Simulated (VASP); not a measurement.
**CaPd2N2 with AM05: from relaxation to properties**

Wanted: the relaxed cell of CaPd2N2 and its properties. The steps: rough relaxation of the start cell, relaxing cell and atoms (AM05), density, ELF and potential (AM05), bands along the symmetry lines (AM05), density of states (AM05), band structure (AM05 + SOC) and core levels (AM05). The cell is invented: it takes the structure of a Materials Project entry for CaRu2N2 (space group 12 there), with some of its atoms replaced by other elements, volume scaled by an estimate. It may not be a known or stable phase.

Calculated with VASP 6.6.1; AM05; plane waves and PAW (Pd, Ca_sv, N), in the first sound run; inputs show where later runs differ.

## Step 1: Set-up

Before any relaxation, the start is as follows. It takes space group C2/m (No. 12, monoclinic). Conventional cell: a = 5.639 Å, b = 3.272 Å, c = 7.218 Å, α = 90.00°, β = 90.97°, γ = 90.00°. Nearest to Pd lie 3 N at 2.03 Å. Nearest to Ca lie 6 N at 2.52 to 2.53 Å. N has 3 Pd at 2.03 Å and 3 Ca at 2.52 to 2.53 Å nearest. It derives from CaRu2N2. it takes the structure of a Materials Project entry for CaRu2N2 (space group 12 there), with some of its atoms replaced by other elements, volume scaled by an estimate. Farther neighbours and most contacts between anions are not listed.

As a file:

```cif
data_structure
_symmetry_space_group_name_H-M 'C2/m'
_symmetry_Int_Tables_number 12
_cell_length_a 5.6393
_cell_length_b 3.2721
_cell_length_c 7.2183
_cell_angle_alpha 90.000
_cell_angle_beta 90.970
_cell_angle_gamma 90.000
_cell_volume 133.18
loop_
_atom_site_label
_atom_site_type_symbol
_atom_site_symmetry_multiplicity
_atom_site_Wyckoff_symbol
_atom_site_fract_x
_atom_site_fract_y
_atom_site_fract_z
_atom_site_occupancy
Pd1 Pd 4 i 0.32294 0.00000 0.16209 1
Ca1 Ca 2 c 0.00000 0.00000 0.50000 1
N1 N 4 i 0.34001 0.00000 0.73314 1
```

## Step 2: Rough relaxation of the start cell

The start is only an estimate, so a cheap relaxation brings it near a minimum before any careful run. AM05 is built from the electron gas and the surface model, and does well on lattice constants.

Input file INCAR:

```
SYSTEM = CaPd2N2
PREC = Normal
ENCUT = 520
EDIFF = 1E-05
NELM = 60
ISMEAR = -1
SIGMA = 0.05
LREAL = .FALSE.
ALGO = Fast
GGA = AM
NBANDS = 26
LORBIT = 11
LWAVE = .FALSE.
LCHARG = .FALSE.
KPAR = 2
IBRION = 2
NSW = 40
ISIF = 3
EDIFFG = -0.04
```

Input file POSCAR:

```
CaPd2N2
1.0
    2.8196560000     -1.6360520000      0.0000000000
    2.8196560000      1.6360520000      0.0000000000
   -0.1222230000      0.0000000000      7.2172510000
Pd Ca N
2 1 2
Direct
    0.3229385000      0.3229385000      0.1620950000
    0.6770615000      0.6770615000      0.8379050000
    0.0000000000      0.0000000000      0.5000000000
    0.3400055000      0.3400055000      0.7331410000
    0.6599945000      0.6599945000      0.2668590000
```

Input file KPOINTS:

```
Automatic mesh
0
Gamma
6 6 3
0 0 0
```

PAW data sets: Pd, Ca_sv and N (PBE family, release 64).

The run is started by

```console
> mpirun -np 2 vasp_std
```

The program printed:

```text
[banner, memory and clock lines left out]
running    2 mpi-ranks, on    1 nodes
 distrk:  each k-point on    1 cores,    2 groups
 distr:  one band on    1 cores,    1 groups

 POSCAR found type information on POSCAR PdCaN
 POSCAR found :  3 types and       5 ions
|                                                                             |
|               ----> ADVICE to this user running VASP <----                  |
|                                                                             |
|     You enforced a specific xc type in the INCAR file but a different       |
|     [... a line on the potential file left out ...]
|     I HOPE YOU KNOW WHAT YOU ARE DOING!                                     |
|                                                                             |

 LDA part: xc-table for (Slater+PW92), standard interpolation
 POSCAR, INCAR and KPOINTS ok, starting setup
 FFT: planning ... GRIDC
 FFT: planning ... GRID_SOFT
 FFT: planning ... GRID
 WAVECAR not read
 entering main loop
       N       E                     dE             d eps       ncg     rms          rms(c)
DAV:   1     0.321519301446E+03    0.32152E+03   -0.20967E+04  1768   0.154E+03
DAV:   2    -0.106914750707E+02   -0.33221E+03   -0.32383E+03  1950   0.389E+02
DAV:   3    -0.353361481627E+02   -0.24645E+02   -0.24253E+02  2940   0.967E+01
DAV:   4    -0.358836504324E+02   -0.54750E+00   -0.54524E+00  2170   0.138E+01
DAV:   5    -0.359057225454E+02   -0.22072E-01   -0.22056E-01  2740   0.232E+00    0.246E+01
RMM:   6    -0.323523271341E+02    0.35534E+01   -0.44267E+01  1774   0.333E+01    0.207E+01
RMM:   7    -0.298131666968E+02    0.25392E+01   -0.61919E+00  1772   0.168E+01    0.748E+00
RMM:   8    -0.297488197440E+02    0.64347E-01   -0.64296E-01  1881   0.473E+00    0.269E+00
RMM:   9    -0.297321573885E+02    0.16662E-01   -0.19865E-01  2171   0.253E+00    0.262E-01
RMM:  10    -0.297362928369E+02   -0.41354E-02   -0.48555E-02  2632   0.912E-01    0.193E-01
RMM:  11    -0.297380054685E+02   -0.17126E-02   -0.16477E-02  2765   0.419E-01    0.145E-01
RMM:  12    -0.297385062618E+02   -0.50079E-03   -0.51332E-03  2823   0.225E-01    0.604E-02
RMM:  13    -0.297386616047E+02   -0.15534E-03   -0.18401E-03  2680   0.150E-01    0.225E-02
RMM:  14    -0.297387398693E+02   -0.78265E-04   -0.84344E-04  2482   0.925E-02    0.160E-02
WARNING in EDDRMM: call to ZHEGV failed, returncode =   6  3     10
RMM:  15    -0.297387723409E+02   -0.32472E-04   -0.33234E-04  2231   0.574E-02    0.113E-02
RMM:  16    -0.297387858428E+02   -0.13502E-04   -0.12403E-04  1905   0.402E-02    0.665E-03
RMM:  17    -0.297387896626E+02   -0.38198E-05   -0.46747E-05  1654   0.277E-02
   1 F= -.29738790E+02 E0= -.29723548E+02  d E =-.297388E+02
 curvature:   0.00 expect dE= 0.000E+00 dE for cont linesearch  0.000E+00
 trial: gam= 0.00000 g(F)=  0.118E+00 g(S)=  0.678E-01 ort = 0.000E+00 (trialstep = 0.100E+01)
 search vector abs. value=  0.186E+00
 bond charge predicted
       N       E                     dE             d eps       ncg     rms          rms(c)
DAV:   1    -0.300099135925E+02   -0.27113E+00   -0.34012E+01  1828   0.384E+01    0.337E+00
RMM:   2    -0.298873948977E+02    0.12252E+00   -0.69120E-01  1775   0.543E+00    0.139E+00
RMM:   3    -0.298756785073E+02    0.11716E-01   -0.16777E-01  1883   0.256E+00    0.864E-01
RMM:   4    -0.298687974207E+02    0.68811E-02   -0.38711E-02  1961   0.133E+00    0.404E-01
RMM:   5    -0.298681403630E+02    0.65706E-03   -0.15052E-02  2203   0.747E-01    0.161E-01
RMM:   6    -0.298685184424E+02   -0.37808E-03   -0.55320E-03  2564   0.375E-01    0.100E-01
RMM:   7    -0.298685676189E+02   -0.49176E-04   -0.13555E-03  2554   0.180E-01    0.360E-02
RMM:   8    -0.298686332350E+02   -0.65616E-04   -0.62757E-04  2618   0.963E-02    0.173E-02
RMM:   9    -0.298686517039E+02   -0.18469E-04   -0.20241E-04  2205   0.556E-02    0.112E-02
RMM:  10    -0.298686597816E+02   -0.80777E-05   -0.75908E-05  1826   0.362E-02
   2 F= -.29868660E+02 E0= -.29851404E+02  d E =-.129870E+00
[... from here on, the cycles between the ionic steps are left out ...]
   3 F= -.29893462E+02 E0= -.29875722E+02  d E =-.154672E+00
   4 F= -.29894550E+02 E0= -.29876891E+02  d E =-.155760E+00
[...]
WARNING in EDDRMM: call to ZHEGV failed, returncode =   6  3     11
   5 F= -.29907186E+02 E0= -.29890376E+02  d E =-.126368E-01
[...]
WARNING in EDDRMM: call to ZHEGV failed, returncode =   8  4      5
   6 F= -.29915138E+02 E0= -.29898037E+02  d E =-.205883E-01
   7 F= -.29927274E+02 E0= -.29910086E+02  d E =-.121364E-01
   8 F= -.29929547E+02 E0= -.29911814E+02  d E =-.144090E-01
   9 F= -.29929625E+02 E0= -.29911788E+02  d E =-.144873E-01
  10 F= -.29931502E+02 E0= -.29913907E+02  d E =-.187730E-02
  11 F= -.29931591E+02 E0= -.29914054E+02  d E =-.196594E-02
  12 F= -.29931601E+02 E0= -.29914088E+02  d E =-.197607E-02
  13 F= -.29931913E+02 E0= -.29914433E+02  d E =-.312090E-03
  14 F= -.29931937E+02 E0= -.29914450E+02  d E =-.335521E-03
 curvature:  -0.66 expect dE=-0.441E-03 dE for cont linesearch -0.985E-06
 trial: gam= 0.94561 g(F)=  0.274E-03 g(S)=  0.391E-03 ort = 0.369E-04 (trialstep = 0.712E+00)
 search vector abs. value=  0.155E-02
 bond charge predicted
       N       E                     dE             d eps       ncg     rms          rms(c)
DAV:   1    -0.299322664115E+02   -0.32408E-03   -0.16524E-01  1788   0.235E+00    0.812E-02
RMM:   2    -0.299323597913E+02   -0.93380E-04   -0.18610E-03  1790   0.302E-01    0.373E-02
RMM:   3    -0.299323585524E+02    0.12389E-05   -0.33618E-04  1993   0.122E-01    0.176E-02
RMM:   4    -0.299323582513E+02    0.30107E-06   -0.62535E-05  1835   0.469E-02
  15 F= -.29932358E+02 E0= -.29914893E+02  d E =-.421531E-03
 trial-energy change:   -0.000422  1 .order   -0.000410   -0.000499   -0.000321
 step:   2.0047(harm=  2.0047)  dis= 0.00870  next Energy=   -29.932639 (dE=-0.702E-03)
 reached required accuracy - stopping structural energy minimisation
```

Run time: 2.7 min. Hardware: 2 MPI ranks of AMD EPYC 7R43, shared host; peak memory 0.31 GiB.

The logs omit lines about the potential files and the build; timing stands in the text.

OUTCAR, selected parts (step 2):

```text
ion  position               nearest neighbor table
   1  0.323  0.323  0.162-   5 2.03   5 2.03   5 2.03   2 2.96   2 2.96   3 3.07   3 3.09   3 3.09
                             2 3.10
   2  0.677  0.677  0.838-   4 2.03   4 2.03   4 2.03   1 2.96   1 2.96   3 3.07   3 3.09   3 3.09
                             1 3.10
   3  0.000  0.000  0.500-   1 3.07   2 3.07   2 3.09   2 3.09   1 3.09   1 3.09
   4  0.340  0.340  0.733-   2 2.03   2 2.03   2 2.03
   5  0.660  0.660  0.267-   1 2.03   1 2.03   1 2.03

  LATTYP: Found a base centered monoclinic cell.
 ALAT       =     5.6393120000
 B/A-ratio  =     0.5802310636
 C/A-ratio  =     1.2799940559
 COS(beta)  =    -0.0169324134

 Subroutine GETGRP returns: Found  4 space group operations
 (whereof  4 operations were pure point group operations)

The static configuration has the point symmetry C_2h.

 Found     34 irreducible k-points:

   k-points           NKPTS =     34   k-points in BZ     NKDIM =     34   number of bands    NBANDS=     26

   dimension x,y,z NGX =    18 NGY =   18 NGZ =   40
   dimension x,y,z NGXF=    36 NGYF=   36 NGZF=   80

   ENCUT  =  520.0 eV  38.22 Ry    6.18 a.u.   6.06  6.06 13.42*2*pi/ulx,y,z

   NELECT =      40.0000    total number of electrons

 k-points in reciprocal lattice and weights: Automatic mesh
   0.00000000  0.00000000  0.00000000       0.009
   0.16666667  0.00000000  0.00000000       0.037
   0.33333333  0.00000000  0.00000000       0.037
   0.50000000  0.00000000  0.00000000       0.019
   0.16666667  0.16666667  0.00000000       0.019
   0.33333333  0.16666667 -0.00000000       0.037
   0.50000000  0.16666667  0.00000000       0.037
  -0.33333333  0.16666667  0.00000000       0.037
  -0.16666667  0.16666667  0.00000000       0.019
[...]
-0.16666667 -0.33333333  0.33333333       0.037
  -0.16666667 -0.16666667  0.33333333       0.019

 average (electrostatic) potential at core
       1 -73.5141       2 -73.5141       3 -40.2612       4 -61.5130       5 -61.5130

 E-fermi :   7.8128

 k-point     1 :       0.0000    0.0000    0.0000
  band No.  band energies     occupation
    ...
     14       3.9406      2.00000
     15       4.5613      2.00000
     16       5.2549      2.00000
     17       5.2723      2.00000
     18       7.7273      1.69358
     19       7.9035      0.28061
     20       8.5247      0.00000
     21       8.6121      0.00000
     22       8.8894      0.00000
     23       8.9061      0.00000
    ...

 k-point     2 :       0.1667    0.0000    0.0000
  band No.  band energies     occupation
    ...
     15       4.1423      2.00000
     16       5.2616      2.00000
     17       5.7171      2.00000
     18       6.6400      2.00000
     19       7.8570      0.58499
     20       8.3713      0.00003
     21       8.6035      0.00000
     22       8.9003      0.00000
     23       8.9834      0.00000
     24      11.5810      0.00000
    ...

 k-point     3 :       0.3333    0.0000    0.0000
  band No.  band energies     occupation
    ...
     16       5.2284      2.00000
     17       5.2987      2.00000
     18       6.0509      2.00000
     19       6.7156      2.00000
     20       7.7592      1.48981
     21       8.0120      0.03656
     22       8.4629      0.00000
     23      10.4680      0.00000
     24      11.1772      0.00000
     25      13.3548      0.00000
    ...

  Total       -0.0034723     -0.0970101     -0.1540545      0.0000000      0.0000000      0.0086479
  in kB       -0.0872514     -2.4376401     -3.8710325      0.0000000      0.0000000      0.2173020
  external PRESSURE =      -2.1319747 kB  Pullay stress =       0.0000000 kB

  energy-cutoff  :      520.00
  volume of cell :       63.76
      direct lattice vectors                 reciprocal lattice vectors
     2.782189562 -1.640594737  0.018861197     0.179701555 -0.304767527  0.001919751
     2.782189562  1.640594737  0.018861197     0.179701555  0.304767527  0.001919751
    -0.074610782  0.000000000  6.984070696    -0.000970605  0.000000000  0.143172603

 POSITION                                       TOTAL-FORCE (eV/Angst)
 -----------------------------------------------------------------------------------
      1.81010      0.00000      1.07524         0.024434      0.000000      0.007627
      3.67967      0.00000      5.94655        -0.024434      0.000000     -0.007627
      5.52707      0.00000      3.52976        -0.000000     -0.000000      0.000000
      1.81910      0.00000      5.04646        -0.018734      0.000000     -0.004061
      3.67066      0.00000      1.97533         0.018734      0.000000      0.004061
 -----------------------------------------------------------------------------------
    total drift:                                0.000000     -0.000000      0.000000

  FREE ENERGIE OF THE ION-ELECTRON SYSTEM (eV)
  ---------------------------------------------------
  free  energy   TOTEN  =       -29.9323582513 eV

  energy  without entropy=      -29.8974268814  energy(sigma->0) =      -29.91489257

 reached required accuracy - stopping structural energy minimisation

 total charge
# of ion       s       p       d       tot
------------------------------------------
    1        0.466   0.621   8.431   9.518
    2        0.466   0.621   8.431   9.518
    3        2.043   5.880   0.402   8.324
    4        1.260   2.313   0.000   3.573
    5        1.260   2.313   0.000   3.573
--------------------------------------------------
tot          5.496  11.747  17.263  34.507

[... 3 further parts left out ...]
```

The k-mesh is coarse for a metal. This relaxation is a rough one on cheap settings, only to bring the start near its minimum. The PAW data sets were made with PBE, which is usual practice but a small mismatch for other functionals. The run keeps the 4 symmetry operations of its start, so it cannot find a distortion of lower symmetry.

Relaxation path:

| step | energy less that of the first step (eV) | largest force (eV/Å) | pressure (GPa) | volume (Å³) |
| --- | --- | --- | --- | --- |
| 1 | 0.0000 | 1.0099 | -0.86 | 66.59 |
| 2 | -0.1299 | 0.4294 | -2.37 | 65.88 |
| 3 | -0.1547 | 0.1767 | -3.03 | 65.29 |
| 4 | -0.1558 | 0.2204 | -3.02 | 65.40 |
| 5 | -0.1684 | 0.2553 | 3.10 | 62.58 |
| 6 | -0.1763 | 0.2583 | 0.63 | 63.63 |
| 7 | -0.1885 | 0.0881 | 0.25 | 63.58 |
| 8 | -0.1908 | 0.1066 | 0.04 | 63.54 |
| 9 | -0.1908 | 0.1096 | 0.04 | 63.54 |
| 10 | -0.1927 | 0.0475 | 0.13 | 63.57 |
| 11 | -0.1928 | 0.0512 | 0.22 | 63.57 |
| 12 | -0.1928 | 0.0533 | 0.25 | 63.57 |
| 13 | -0.1931 | 0.0374 | -0.37 | 63.81 |
| 14 | -0.1931 | 0.0417 | -0.25 | 63.77 |
| 15 | -0.1936 | 0.0256 | -0.21 | 63.76 |

| cell as run | before | after | change |
| --- | --- | --- | --- |
| a (Å) | 3.260 | 3.230 | -0.9 % |
| b (Å) | 3.260 | 3.230 | -0.9 % |
| c (Å) | 7.218 | 6.984 | -3.2 % |
| α (°) | 90.84 | 90.19 | -0.7 % |
| β (°) | 90.84 | 90.19 | -0.7 % |
| γ (°) | 60.25 | 61.05 | +1.3 % |
| volume (Å³/atom) | 13.32 | 12.75 | -4.2 % |

The atoms that moved most (Å, as changes of fractional coordinates times the final cell):

| atom | dx | dy | dz | length |
| --- | --- | --- | --- | --- |
| N4 | -0.018 | 0.000 | -0.087 | 0.089 |
| N5 | 0.018 | 0.000 | 0.087 | 0.089 |
| Pd1 | 0.025 | 0.000 | -0.069 | 0.073 |
| Pd2 | -0.025 | 0.000 | 0.069 | 0.073 |

The relaxed structure:

```xyz
5
Lattice="2.7822 -1.6406 0.0189 2.7822 1.6406 0.0189 -0.0746 0.0000 6.9841" Properties=species:S:1:pos:R:3 pbc="T T T"
Pd    1.8101    0.0000    1.0752
Pd    3.6797    0.0000    5.9466
Ca   -0.0373    0.0000    3.4920
N     1.8191    0.0000    5.0465
N     3.6707    0.0000    1.9753
```

Numbers from this step:

- electrons: 40
- bands: 26
- irreducible k-points: 34
- symmetry operations: 4
- free energy (TOTEN): -29.93 eV
- energy at zero smearing: -29.91 eV
- Fermi energy: 7.813 eV
- pressure: -0.2132 GPa
- metallic: yes
- SCF cycles over all ionic steps: 109

It ends with a largest force of 0.026 eV/Å and a pressure of -0.21 GPa.

(Part 1 of 5 ends here.)

[Lines on the potential files, build, host, timing and source positions are cut from VASP's logs without a mark.]

[Logs are printed without paths, hosts, clocks, repeated set-up lines and the standing remarks that a program may print on its own settings, such as how far it seeks lower states.]

[Hosts, paths, dates, database ids (printed as entryN), source tags and the programs' standing remarks are cut or masked in the printed files.]

[A measured line is paired with the nearest computed mode of its activity, which favours agreement.]

[In band tables of VASP the shares of atoms and orbitals are scaled to a sum of 1 inside the atoms' spheres.]
